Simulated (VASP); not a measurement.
An input for Quantum ESPRESSO's pw.x (written as the equivalent of a VASP run, and not itself run):

```
&CONTROL
  calculation = 'scf'
  pseudo_dir = './pseudo'
  outdir = './out'
  tprnfor = .true.
  tstress = .true.
/
&SYSTEM
  ibrav = 0
  nat = 2
  ntyp = 2
  ecutwfc = 84
  occupations = 'smearing'
  smearing = 'gaussian'
  degauss = 0.003675
  input_dft = 'pbe'
/
&ELECTRONS
  conv_thr = 7.3e-09
  electron_maxstep = 100
/
ATOMIC_SPECIES
  Al 26.982 Al.upf
  As 74.922 As.upf
CELL_PARAMETERS angstrom
     0.0000000    2.8660342    2.8660342
     2.8660342    0.0000000    2.8660342
     2.8660342    2.8660342    0.0000000
ATOMIC_POSITIONS crystal
  Al   0.0087229  0.0087229 -0.0087229
  As   0.2500000  0.2500000  0.2500000
K_POINTS automatic
  8 8 8 0 0 0
```

Q: Write the VASP files for the same calculation (PBE).

A: One answer among several that fit: 
INCAR:
```
# general
SYSTEM   =  AlAs
PREC     =  Accurate
ENCUT    =  480
LREAL    =  F
LASPH    =  T

# electronic loop
EDIFF    =  1E-7
NELM     =  100
ALGO     =  Normal
LMAXMIX  =  4

# smearing
ISMEAR   =  0
SIGMA    =  0.05

# functional
GGA      =  PE

# ions
ISIF     =  2

# output
LWAVE    =  F
LCHARG   =  F
```

POSCAR:
```
AlAs
1
    0.0000000000     2.8660342011     2.8660342011
    2.8660342011     0.0000000000     2.8660342011
    2.8660342011     2.8660342011     0.0000000000
Al As
1 1
Direct
  0.0087228547   0.0087228547  -0.0087228547
  0.2500000000   0.2500000000   0.2500000000
```

**KPOINTS**
```
Automatic mesh
0
Gamma
8 8 8
0 0 0
```

POTCAR, in this order: Al As (PBE.64 set). Program: vasp_std.

What does not carry over: the potentials are each code's own (VASP's PAW set, PseudoDojo norm-conserving files in pw.x), so ENCUT and ecutwfc are chosen apart and not converted; conv_thr bounds pw.x's estimated SCF error, while EDIFF bounds the energy change between steps.

The compound is AlAs in the zinc blende structure. This cell was strained or had an atom moved on purpose.
